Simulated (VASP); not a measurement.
Given:

```
SrO
1.0
    0.00000     2.60240     2.60240
    2.49830     0.00000     2.60240
    2.49830     2.60240     0.00000
Sr O
1 1
Direct
  0.00000   0.00000   0.00000
  0.50000   0.50000   0.50000
```

All values below come from PBE GGA, VASP's PBE PAW potentials (set 64) (plane waves; VASP). Numerical set-up: 600 eV cut-off, 8×8×8 Γ-centred mesh, Gaussian smearing of 0.050 eV, potentials Sr_sv O.

Q: Give the stress tensor in GPa (positive for a compressed cell).

A: 
```
8.38  0.00  0.00
0.00  1.95  0.00
0.00  0.00  1.95
```
The pressure is its mean diagonal, 4.10 GPa.

The compound is SrO in the rock salt structure. This cell was strained or had an atom moved on purpose.
